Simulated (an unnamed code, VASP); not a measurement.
**Cross-check of CsSnH3 between VASP and the unnamed code**

Wanted: the spread between two codes on one cell, functional and k mesh. The cell is generated by rule, not measured, and may not be a known phase. The cell is taken from a series of runs on this material, whose earlier steps may have relaxed, scaled, displaced or heated it; both programs get it as it stands.

Main program and level: unnamed code; plane waves, with VASP 6.6.1 beside it; LDA.

The structure was built from a prototype and need not be the compound's stable phase.

**1. The starting structure**

It takes space group Pm-3m (No. 221, cubic). Conventional cell: a = 4.520 Å, b = 4.520 Å, c = 4.520 Å, α = 90.00°, β = 90.00°, γ = 90.00°. Nearest to Cs lie 12 H at 3.20 Å. Sn has 6 H at 2.26 Å nearest. H has 2 Sn at 2.26 Å and 4 Cs at 3.20 Å and 8 H at 3.20 Å nearest. Farther neighbours are not listed.

Structure file:

```xyz
5
Lattice="4.5202 0.0000 0.0000 0.0000 4.5202 0.0000 0.0000 0.0000 4.5202" Properties=species:S:1:pos:R:3 pbc="T T T"
Cs    0.0000    0.0000    0.0000
Sn    2.2601    2.2601    2.2601
H     2.2601    2.2601    0.0000
H     2.2601    0.0000    2.2601
H     0.0000    2.2601    2.2601
```

**2. VASP: relaxation of cell and atoms, LDA**

The relaxed volume is the usual yardstick between codes: in a stiff, nearly cubic crystal its relative difference is about their pressure difference at one cell divided by the bulk modulus.

Lines of VASP's logs that name or quote its potential files are left out.

INCAR reads:

```
SYSTEM = CsSnH3
PREC     = Accurate       ! precision mode
ENCUT    = 600            ! plane-wave cutoff, eV
EDIFF    = 1E-6           ! SCF threshold, eV
ISMEAR   = 0              ! smearing method
SIGMA    = 0.1            ! smearing width, eV
LREAL    = .False.        ! projectors in reciprocal space
LASPH    = .True.         ! aspherical terms in the spheres
NELM     = 100            ! most SCF steps
ALGO     = Normal         ! electronic algorithm
ISIF     = 3              ! what is computed and relaxed
LWAVE    = .False.        ! write WAVECAR
LCHARG   = .False.        ! write CHGCAR
IBRION   = 2              ! ionic algorithm
NSW      = 100            ! ionic steps
EDIFFG   = -0.003         ! ionic threshold
```

POSCAR reads:

```
CsSnH3
1.0
    4.5202000000      0.0000000000      0.0000000000
    0.0000000000      4.5202000000      0.0000000000
    0.0000000000      0.0000000000      4.5202000000
Cs Sn H
1 1 3
Direct
    0.0000000000      0.0000000000      0.0000000000
    0.5000000000      0.5000000000      0.5000000000
    0.5000000000      0.5000000000      0.0000000000
    0.5000000000      0.0000000000      0.5000000000
    0.0000000000      0.5000000000      0.5000000000
```

KPOINTS reads:

```
regular mesh
0
Gamma
  6 6 6
  0 0 0
```

Potentials, in the order of the species: Cs_sv, Sn_d and H (LDA family, release 64).

Started as:

```
$ mpirun -np 1 vasp_std > vasp.out
```

Numbers of over 12 decimals in the logs are rounded to 6 here.

Log:

```text
[banner, memory and clock lines left out]
POSCAR found type information on POSCAR CsSnH
 POSCAR found :  3 types and       5 ions
 LDA part: xc-table for (Slater(with rela. corr.)+CA(PZ))
 , standard interpolation
 POSCAR, INCAR and KPOINTS ok, starting setup
 FFT: planning ... GRIDC
 FFT: planning ... GRID_SOFT
 FFT: planning ... GRID
 WAVECAR not read
 entering main loop
N       E                     dE             d eps       ncg     rms          rms(c)
DAV:   1     0.189016479447E+03    0.18902E+03   -0.13797E+04   680   0.189E+03
DAV:   2     0.652353354444E+01   -0.18249E+03   -0.17934E+03   712   0.372E+02
DAV:   3    -0.158395845548E+02   -0.22363E+02   -0.22171E+02   821   0.122E+02
DAV:   4    -0.166284359829E+02   -0.78885E+00   -0.78771E+00   863   0.249E+01
DAV:   5    -0.166403535118E+02   -0.11918E-01   -0.11913E-01   925   0.327E+00    0.438E+00
DAV:   6    -0.159579780672E+02    0.68238E+00   -0.88269E-01   887   0.594E+00    0.197E+00
DAV:   7    -0.157995053594E+02    0.15847E+00   -0.74457E-01   770   0.417E+00    0.500E-01
DAV:   8    -0.158010647294E+02   -0.15594E-02   -0.88672E-02   826   0.236E+00    0.173E-01
DAV:   9    -0.157999847318E+02    0.10800E-02   -0.15623E-02   872   0.113E+00    0.125E-01
DAV:  10    -0.157994661280E+02    0.51860E-03   -0.26927E-03   826   0.347E-01    0.195E-02
DAV:  11    -0.157994795735E+02   -0.13445E-04   -0.15471E-04   779   0.773E-02    0.178E-02
DAV:  12    -0.157994684563E+02    0.11117E-04   -0.33392E-05   868   0.292E-02    0.254E-03
DAV:  13    -0.157994687168E+02   -0.26052E-06   -0.41819E-06   707   0.121E-02
   1 F= -.15799469E+02 E0= -.15795237E+02  d E =-.157995E+02
[...]
2 F= -.15868885E+02 E0= -.15864629E+02  d E =-.694168E-01
[...]
3 F= -.15897956E+02 E0= -.15892212E+02  d E =-.984868E-01
       N       E                     dE             d eps       ncg     rms          rms(c)
DAV:   1    -0.159221475341E+02   -0.24192E-01   -0.52103E-01   711   0.101E+01    0.786E-01
DAV:   2    -0.159035332652E+02    0.18614E-01   -0.36744E-02   853   0.285E+00    0.354E-01
DAV:   3    -0.158988988783E+02    0.46344E-02   -0.14970E-02   859   0.165E+00    0.582E-02
DAV:   4    -0.158987874221E+02    0.11146E-03   -0.88643E-04   713   0.291E-01    0.257E-02
DAV:   5    -0.158987559586E+02    0.31464E-04   -0.23897E-05  1007   0.515E-02    0.137E-02
DAV:   6    -0.158987454605E+02    0.10498E-04   -0.12981E-05   759   0.394E-02    0.256E-03
DAV:   7    -0.158987453386E+02    0.12190E-06   -0.14153E-06   482   0.916E-03
   4 F= -.15898745E+02 E0= -.15892850E+02  d E =-.992766E-01
[... lines that VASP prints between these steps are left out, but for these:]
 ZBRENT: extrapolating
 reached required accuracy - stopping structural energy minimisation
```

Parts of OUTCAR (step 2):

```text
 ion  position               nearest neighbor table
   1  0.000  0.000  0.000-
   2  0.500  0.500  0.500-   3 2.26   4 2.26   5 2.26   3 2.26   4 2.26   5 2.26
   3  0.500  0.500  0.000-   2 2.26   2 2.26
   4  0.500  0.000  0.500-   2 2.26   2 2.26
   5  0.000  0.500  0.500-   2 2.26   2 2.26

----------------------------------------------------------------------------------------

  volume of cell :      92.3577

  direct lattice vectors                    reciprocal lattice vectors
     4.520200000  0.000000000  0.000000000     0.221229149  0.000000000  0.000000000
     0.000000000  4.520200000  0.000000000     0.000000000  0.221229149  0.000000000
     0.000000000  0.000000000  4.520200000     0.000000000  0.000000000  0.221229149

 Following reciprocal coordinates:
            Coordinates               Weight
  0.000000  0.000000  0.000000      1.000000
  0.166667  0.000000  0.000000      6.000000
  0.333333  0.000000  0.000000      6.000000
  0.500000  0.000000  0.000000      3.000000
  0.166667  0.166667  0.000000     12.000000
  0.333333  0.166667  0.000000     24.000000
  0.500000  0.166667  0.000000     12.000000
  0.333333  0.333333  0.000000     12.000000
  0.500000  0.333333  0.000000     12.000000
  0.500000  0.500000  0.000000      3.000000
  0.166667  0.166667  0.166667      8.000000
  0.333333  0.166667  0.166667     24.000000
  0.500000  0.166667  0.166667     12.000000
  0.333333  0.333333  0.166667     24.000000
  0.500000  0.333333  0.166667     24.000000
  0.500000  0.500000  0.166667      6.000000
  0.333333  0.333333  0.333333      8.000000
  0.500000  0.333333  0.333333     12.000000
  0.500000  0.500000  0.333333      6.000000
  0.500000  0.500000  0.500000      1.000000
[...]
10      -3.5654      2.00000
     11      -0.4292      2.00000
     12       0.1374      2.00000
     13       4.0631      1.99999
     14       4.8746      0.00000
     15       5.9259      0.00000
     16       8.0883      0.00000
     17       8.4667      0.00000

 k-point    10 :       0.5000    0.5000    0.0000
  band No.  band energies     occupation
      1     -18.0715      2.00000
      2     -17.1994      2.00000
      3     -17.1813      2.00000
      4     -17.1813      2.00000
      5     -17.1728      2.00000
      6     -17.1711      2.00000
      7      -5.6555      2.00000
      8      -5.6555      2.00000
      9      -4.6796      2.00000
     10      -3.9026      2.00000
     11      -0.1471      2.00000
     12      -0.1471      2.00000
     13       3.8728      2.00000
     14       5.2558      0.00000
     15       5.4983      0.00000
     16       7.7206      0.00000
     17       7.7206      0.00000

 k-point    11 :       0.1667    0.1667    0.1667
  band No.  band energies     occupation
      1     -18.1236      2.00000
      2     -17.2028      2.00000
      3     -17.2028      2.00000
      4     -17.1798      2.00000
      5     -17.1798      2.00000
      6     -17.1779      2.00000
      7      -5.8971      2.00000
      8      -5.0361      2.00000
      9      -5.0361      2.00000
     10      -3.7400      2.00000
     11       0.7663      2.00000
     12       0.7663      2.00000
     13       2.7288      2.00000
     14       6.1690      0.00000
     15       6.1690      0.00000
     16       8.0662      0.00000
     17       8.1765      0.00000

 k-point    12 :       0.3333    0.1667    0.1667
  band No.  band energies     occupation
      1     -18.1000      2.00000
      2     -17.2026      2.00000
      3     -17.1897      2.00000
      4     -17.1819      2.00000
      5     -17.1798      2.00000
      6     -17.1773      2.00000
      7      -6.0665      2.00000
      8      -5.1161      2.00000
      9      -4.9435      2.00000
     10      -3.3986      2.00000
     11      -0.2384      2.00000
     12       0.6319      2.00000
     13       2.7716      2.00000
     14       6.0997      0.00000
     15       7.1496      0.00000
     16       7.3440      0.00000
     17       7.8183      0.00000

------------------------ aborting loop because EDIFF is reached ----------------------------------------

  FORCE on cell =-STRESS in cart. coord.  units (eV):
  Direction    XX          YY          ZZ          XY          YZ          ZX
  --------------------------------------------------------------------------------------
  augment   161.80803   161.80803   161.80803    -0.00000     0.00000     0.00000
  -------------------------------------------------------------------------------------
  Total        0.0084735      0.0084735      0.0084735      0.0000000      0.0000000      0.0000000
  in kB        0.1646039      0.1646039      0.1646039      0.0000000      0.0000000      0.0000000
  external PRESSURE =       0.1646039 kB  Pullay stress =       0.0000000 kB

 VOLUME and BASIS-vectors are now :
 -----------------------------------------------------------------------------
  energy-cutoff  :      600.00
  volume of cell :       82.48
      direct lattice vectors                 reciprocal lattice vectors
     4.352886355  0.000000000 -0.000000000     0.229732623  0.000000000  0.000000000
    -0.000000000  4.352886355  0.000000000    -0.000000000  0.229732623 -0.000000000
    -0.000000000  0.000000000  4.352886355     0.000000000 -0.000000000  0.229732623

 POSITION                                       TOTAL-FORCE (eV/Angst)
 -----------------------------------------------------------------------------------
      0.00000      0.00000      0.00000         0.000000     -0.000000      0.000000
      2.17644      2.17644      2.17644        -0.000000      0.000000      0.000000
      2.17644      2.17644     -0.00000         0.000000     -0.000000      0.000000
      2.17644      0.00000      2.17644         0.000000     -0.000000      0.000000
     -0.00000      2.17644      2.17644         0.000000     -0.000000      0.000000
 -----------------------------------------------------------------------------------
    total drift:                                0.000000      0.000000      0.000000

  FREE ENERGIE OF THE ION-ELECTRON SYSTEM (eV)
  ---------------------------------------------------
  free  energy   TOTEN  =       -15.8987453386 eV

  energy  without entropy=      -15.8869539590  energy(sigma->0) =      -15.89284965

 reached required accuracy - stopping structural energy minimisation

[... 8 further parts left out ...]
```

CONTCAR:

```
CsSnH3
   1.00000000000000
     4.3528863546559196    0.0000000000000000   -0.0000000000000000
    -0.0000000000000000    4.3528863546559196    0.0000000000000000
    -0.0000000000000000    0.0000000000000000    4.3528863546559196
  Cs              Sn              H
     1     1     3
Direct
     0.0000000000000000    0.0000000000000000    0.0000000000000000
     0.5000000000000000    0.5000000000000000    0.5000000000000000
     0.5000000000000000    0.5000000000000000    0.0000000000000000
     0.5000000000000000    0.0000000000000000    0.5000000000000000
     0.0000000000000000    0.5000000000000000    0.5000000000000000
```

**3. The unnamed code: relaxation of cell and atoms, LDA**

Unnamed-code runs on norm-conserving files, of PseudoDojo where its log says so.

The same cell, functional (in two slightly different forms), mesh and smearing now go to the unnamed code, which takes its cutoff from its data sets.

input.yaml reads:

```yaml
crystal:
  lattice:
    - [4.5202, 0.0, 0.0]
    - [0.0, 4.5202, 0.0]
    - [0.0, 0.0, 4.5202]
  atoms:
    - { symbol: Cs, position: [0.0, 0.0, 0.0] }
    - { symbol: Sn, position: [0.5, 0.5, 0.5] }
    - { symbol: H, position: [0.5, 0.5, 0.0] }
    - { symbol: H, position: [0.5, 0.0, 0.5] }
    - { symbol: H, position: [0.0, 0.5, 0.5] }
kpoints:
  mp_grid: { grid: [6, 6, 6] }
hamiltonian:
  xc: lda
  pseudopotentials: { kind: nc, accuracy: standard }
scf:
  occupations: { method: gaussian, width: 0.1 }
output:
  forces: true
  stress: true
  eigenvalues: true
  write_density: true
  write_potential: true
  elf: true
  volumetric_format: npy
relax:
  adjacent_minimum: "off"
  f_tol: 0.003
  max_steps: 80
  cell: { stress_tol: 0.03 }
```

Started as:

```
$ dft run input.yaml --threads 4 --pin off --max-ram 8192MiB --backend cpu --events-out ev --progress --plain --runs-dir out
```

Log:

```text
Engine: dft, aarch64-unknown-linux-gnu
Pseudopotentials: kind: nc
Pseudopotential: Cs, nc, valence charge 9, recommended cutoff 653.07327 eV (normal), Cs.nc.paw (PseudoDojo's, or run here from an input of PseudoDojo's; its table is named by hamiltonian.pseudopotentials.accuracy)
Pseudopotential: Sn, nc, valence charge 14, recommended cutoff 979.609905 eV (normal), Sn.nc.paw (PseudoDojo's, or run here from an input of PseudoDojo's; its table is named by hamiltonian.pseudopotentials.accuracy)
Pseudopotential: H, nc, valence charge 1, recommended cutoff 1006.821291 eV (normal), H.nc.paw (PseudoDojo's, or run here from an input of PseudoDojo's; its table is named by hamiltonian.pseudopotentials.accuracy)
Functional definition: SPW92
  exchange = slater_x
  correlation = pw_c
Crystal: 5 atoms, lattice volume = 92.358 Å³
Basis set: ecut = 1006.821291 eV, 6667 PW (Γ)
Bands: 18, of which v1, the nominal top of the filled ones, is band 13 counted from 1 (12 counted from 0)
Symmetry: 48 space group operations
Space group: Pm-3m (ITA 221), of the structure as read, at distance tolerance 4.5e-5 Å
k-points: 20 of 216
Non-local potential: Cs, projectors of the file, l = 0: 2, l = 1: 2, l = 2: 2, l = 3: 2
Non-local potential: Sn, projectors of the file, l = 0: 2, l = 1: 2, l = 2: 2
Non-local potential: H, projectors of the file, l = 0: 2, l = 1: 1
Initial density: superposition of atomic densities (chi_scale 0.1, normalization cell, long waves kept (reshape's long-wave potential 0.00 eV rms))
Initial wavefunctions: pseudopotential atomic-orbital guess
Functional: x = slater, c = lda
SCF iter   1: F=—  HF=-2823.934710 eV  |F-HF|=—  |Δ(HF+E_count)|=         —  Δρ=4.78e-2  dr2=2.94e0  ethr=3.10e-3  ⟨swp⟩=6.9  Hψ=2337  notcnv=0
preconditioner: auto → Kerker (q_TF=auto, 2.209 Å⁻¹)  [metal: Δε(μ)=0.063 eV  Ē_g=9.788 eV  σ=0.100 eV  W_gap=0.34  n_scr=18 (ndim 8)  ℏωp=14.5 eV  f_vac=0.000  D(μ)=1.45/eV (n_scr^D=6)]
SCF iter   2: F=—  HF=-2823.068951 eV  |F-HF|=—  |Δ(HF+E_count)|=   8.66e-1  Δρ=2.31e-2  dr2=8.49e-1  ethr=3.10e-3  ⟨swp⟩=2.5  Hψ=839  notcnv=0  defer=12
SCF iter   3: F=—  HF=-2822.735268 eV  |F-HF|=—  |Δ(HF+E_count)|=   3.34e-1  Δρ=4.09e-3  dr2=1.82e-2  ethr=3.10e-3  ⟨swp⟩=3.9  Hψ=670  notcnv=0  defer=12
SCF iter   4: F=—  HF=-2822.729601 eV  |F-HF|=—  |Δ(HF+E_count)|=   5.67e-3  Δρ=8.08e-4  dr2=1.96e-3  ethr=6.98e-5  ⟨swp⟩=2.2  Hψ=631  notcnv=0  defer=11
SCF iter   5: F=—  HF=-2822.728773 eV  |F-HF|=—  |Δ(HF+E_count)|=   8.28e-4  Δρ=3.43e-4  dr2=2.23e-4  ethr=7.53e-6  ⟨swp⟩=2.0  Hψ=517  notcnv=0  defer=11
SCF iter   6: F=—  HF=-2822.728696 eV  |F-HF|=—  |Δ(HF+E_count)|=   7.69e-5  Δρ=7.04e-5  dr2=5.88e-6  ethr=8.56e-7  ⟨swp⟩=2.0  Hψ=483  notcnv=0  defer=11
SCF iter   7: F=—  HF=-2822.728810 eV  |F-HF|=—  |Δ(HF+E_count)|=   1.14e-4  Δρ=1.55e-5  dr2=2.60e-7  ethr=2.26e-8  ⟨swp⟩=2.1  Hψ=497  notcnv=0  defer=11
SCF iter   8: F=-2822.728811 eV  HF=-2822.728811 eV  |F-HF|=4.24e-10  |Δ(HF+E_count)|=   2.73e-7  Δρ=3.89e-6  dr2=1.43e-8  ethr=3.85e-10  ⟨swp⟩=16.7  Hψ=3483  notcnv=0
SCF 1 converged in 8 iterations: F = -2822.728811 eV  dr2 = 1.43e-8
relax step   1: F+E_penalty+E_count = -2822.72881054 eV  Δ(F+E_penalty+E_count) = +0.000e0 eV  max|allowed force component| = 4.445e-28 eV/Å  Δτ_max = 0.0000 Å  P = -3.119 GPa  Ω = 92.358 Å³  (8 SCF iters, dr2 threshold 1.00e-7 eV, accepted)
[...]
relax step   2: F+E_penalty+E_count = -2822.83653644 eV  Δ(F+E_penalty+E_count) = -1.077e-1 eV  max|allowed force component| = 4.312e-28 eV/Å  Δτ_max = 0.0000 Å  P = +0.076 GPa  Ω = 81.941 Å³  energy of the carried Pulay correction = +6.128e-4 eV  (6 SCF iters, dr2 threshold 5.00e-7 eV, accepted)
[...]
relax step   3: F+E_penalty+E_count = -2822.83656941 eV  Δ(F+E_penalty+E_count) = -3.297e-5 eV  max|allowed force component| = 6.730e-29 eV/Å  Δτ_max = 0.0000 Å  P = -0.008 GPa  Ω = 82.161 Å³  energy of the carried Pulay correction = +5.991e-4 eV  (5 SCF iters, dr2 threshold 1.44e-8 eV, accepted)
[...]
relax step   4: F+E_penalty+E_count = -2822.83616223 eV  Δ(F+E_penalty+E_count) = +4.072e-4 eV  max|allowed force component| = 3.380e-29 eV/Å  Δτ_max = 0.0000 Å  P = -0.012 GPa  Ω = 82.161 Å³  stress off target by 1.20e-2 GPa  SCF on the basis re-selected at this cell (its energy is not comparable with the rows above)  (5 SCF iters)
basis re-selected at this cell: Δ(F+E_penalty+E_count) = +4.072e-4 eV, ΔP = -0.004 GPa vs the last step (what re-selecting the basis moved, of the pressure what is left beyond the Pulay correction that the steps carried, after the strain that the cell walked since its last selection, with what the two solves' SCF thresholds leave and, on support functions, any second-order correction that the steps lacked; it is no measure of the basis error at this ecutwfc). The dense FFT grid was sized anew with the basis: this SCF ran on 45×45×45 points, the steps before it on 48×48×48, so part of this shift can come from that change (see relax.cell in the input reference). [rest of the remark cut]
SCF converged after 5 iterations
Free energy (F): -2822.836162 eV
Harris-Foulkes:  -2822.836162 eV  (|F-HF|=5.91e-12)
Internal energy: -2822.824297 eV  (E = F + TS)
E sigma→0 (E₀):  -2822.830229 eV
Entropy (-TS):   -0.011866 eV (-2.373 meV/atom)
Fermi energy:    7.886143 eV
--- Per-component energies (eV) ---
  E_band       = -149.922817
  E_kinetic    = 1457.680494
  E_local      = -1885.055394  (includes V_loc(G=0)·N_el)
  E_nonlocal   = -519.002235
  E_hartree    = 650.851882
  E_xc         = -805.661676
  E_vxc        = -505.249517  (∫ρ·V_xc dr)
  E_ewald      = -1721.637368
  E_smearing   = -0.011866  (= −TS)
  E_closure    = -0.000000  (closes the sum)
  Σ components = -2822.836162   (vs F -2822.836162, Δ=0.00e0)
--- Forces (eV/Å), atoms counted from 1 ---
  atom   1  Cs    -0.00000000     0.00000000     0.00000000
  atom   2  Sn    -0.00000000    -0.00000000    -0.00000000
  atom   3  H      0.00000000     0.00000000     0.00000000
  atom   4  H     -0.00000000     0.00000000     0.00000000
  atom   5  H      0.00000000     0.00000000    -0.00000000
  max |Σ_I F_I| component: 4.14e-29 eV/Å
--- Stress (GPa, compression-positive) ---
       -0.011972       0.000000      -0.000000
        0.000000      -0.011972       0.000000
       -0.000000       0.000000      -0.011972
  P = ⅓ Tr σ = -0.0120 GPa (-0.120 kbar)
--- Band table (eV; the first three rows and the last of 20) ---
  k-point 0: bands = [... 9 lower, -1.3440, 4.9473, 4.9473, 8.3257, 8.3257, 8.3257, 10.3396, 12.2433, ... 1 higher]
  k-point 1: bands = [... 9 lower, -0.8347, 4.3315, 5.0427, 8.1724, 8.1724, 8.2273, 11.4588, 11.5696, ... 1 higher]
  k-point 2: bands = [... 9 lower, -0.0691, 3.0043, 5.2596, 7.8615, 7.8615, 8.8758, 10.3769, 12.8614, ... 1 higher]
  k-point 19: bands = [... 9 lower, 1.0416, 2.3286, 2.3286, 2.3286, 12.6122, 12.6122, 12.6122, 14.5331, ... 1 higher]
--- Relaxed structure (3 steps of the walk, 3 accepted, 1 SCFs on fresh bases) ---
  F+E_penalty+E_count = -2822.83616223 eV   max|allowed force component| = 3.380e-29 eV/Å   (the final SCF, on the basis selected at the relaxed cell)
  cell:  # Å, volume = 82.1609 Å³
    - [4.347320, 0, 0]
    - [0, 4.347320, 0]
    - [0, 0, 4.347320]
  atoms:
    - { symbol: Cs, position: [0, 0, 0] }
    - { symbol: Sn, position: [0.5, 0.5, 0.5] }
    - { symbol: H, position: [0.5, 0.5, 0] }
    - { symbol: H, position: [0.5, 0, 0.5] }
    - { symbol: H, position: [0, 0.5, 0.5] }
```

It took 7 s on 4 threads of Arm Neoverse V1, shared host; peak memory 0.52 GiB.

**4. Side by side**

Known differences besides the potentials themselves: the two LDA forms differ slightly; the cutoff is 1006.82 eV in the unnamed code and 600 eV in VASP; VASP's log shows a relativistic correction to its local exchange, the unnamed code's none; the unnamed code adds a Pulay correction to the stress that steers its cell, VASP none. Total energies have different zeros and are not compared.

Both answers:

```
                                         quantity  unnamed  VASP  difference
                                      volume (Å³)   82.16  82.48     -0.38 %
edge a after relaxation, in the typed setting (Å)   4.347  4.353     -0.13 %
```

**5. Results**

```yaml
difference_in_volume_relaxation_of_cell_and_atoms_lda: -0.38 %
```

The difference in volume is -0.38 % (relaxation of cell and atoms, LDA), within the 1.2 % picked in this series as the mark of a large difference, as far as the stopping tolerances let one tell. How closely two codes agree says nothing of how well the functional describes the real material.

[Lines on the potential files, build, host, timing and source positions are cut from VASP's logs without a mark.]

[Logs are printed without paths, hosts, clocks, repeated set-up lines and the standing remarks that a program may print on its own settings, such as how far it seeks lower states.]

[Hosts, paths, dates, database ids (printed as entryN), source tags and the programs' standing remarks are cut or masked in the printed files.]

[VASP runs that did not converge can be left out without a line of their own.]
